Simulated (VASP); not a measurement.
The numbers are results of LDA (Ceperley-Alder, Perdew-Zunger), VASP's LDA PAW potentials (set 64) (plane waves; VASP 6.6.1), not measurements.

VASP ran on this input.

**KPOINTS**
```
Automatic mesh
0
Gamma
10 10 6
0 0 0
```

### POSCAR
```
MgBr2
1
    3.7614190000     0.0000000000     0.0000000000
   -1.8807090000     3.2574840000     0.0000000000
    0.0000000000     0.0000000000     6.2425120000
Mg Br
1 2
Direct
  0.0000000000   0.0000000000   0.0000000000
  0.3333330000   0.6666670000   0.2334800000
  0.6666670000   0.3333330000   0.7665200000
```

INCAR:
```
# general
SYSTEM =MgBr2
PREC   =Accurate
ENCUT  =300
LREAL  =F
LASPH  =T

# electronic loop
EDIFF  =1E-6
NELM   =100
ALGO   =Normal
LMAXMIX=4

# smearing
ISMEAR =0
SIGMA  =0.01

# ions
ISIF   =2

# output
LWAVE  =F
LCHARG =F
```

POTCAR, in this order: Mg Br (LDA.64 set). Program: vasp_std.

**Question.** Estimate the energy per atom (σ→0), largest force.

**Answer.** 
```
Quantity                                Value
---------------------  ----------------------
energy per atom (σ→0)  -343.3 kJ/mol of atoms
largest force                      0.255 eV/Å
```

**OSZICAR**
```
...
DAV:   5    -0.108966287736E+02   -0.50880E-03   -0.50876E-03  2196   0.563E-01    0.425E+00
DAV:   6    -0.107137677788E+02    0.18286E+00   -0.24202E-01  1888   0.275E+00    0.263E+00
DAV:   7    -0.106758098453E+02    0.37958E-01   -0.12932E-01  2072   0.203E+00    0.796E-01
DAV:   8    -0.106733085695E+02    0.25013E-02   -0.76438E-03  1984   0.564E-01    0.624E-02
DAV:   9    -0.106732875673E+02    0.21002E-04   -0.20186E-04  2200   0.112E-01    0.510E-02
DAV:  10    -0.106732878286E+02   -0.26131E-06   -0.26094E-05  2080   0.351E-02    0.208E-02
DAV:  11    -0.106732870078E+02    0.82081E-06   -0.53214E-06  2080   0.154E-02
   1 F= -.10673287E+02 E0= -.10673287E+02  d E =-.476164E-17
```

The structure comes from a computed database's MgBr2 entry (P-3m1); how it stands against other phases isn't given here. The cell was not relaxed at this level.
